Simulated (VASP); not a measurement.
Relaxed, unreconstructed slabs of TaC (rock salt). Calculation: PBE GGA, VASP's PBE PAW potentials (set 64) (plane waves; VASP 6.6.1).

Slab and bulk use different k-meshes, so the surface energy is good to a few per cent at best.

Problem. Order the faces (100) [16 atoms], (110) [20 atoms] by surface energy, lowest first.

Solution. (100) [16 atoms] (1.62 J/m²), (110) [20 atoms] (3.27 J/m²)

Problem. And what are their work functions?

Solution. (100) [16 atoms] 3.76 eV, (110) [20 atoms] 4.01 eV.

Runs of the series that failed, ran out of time, didn't relax or are held back are left out, and each face is given by its thickest slab.

The cell is a thin slab with vacuum, built from TaC (rock salt).
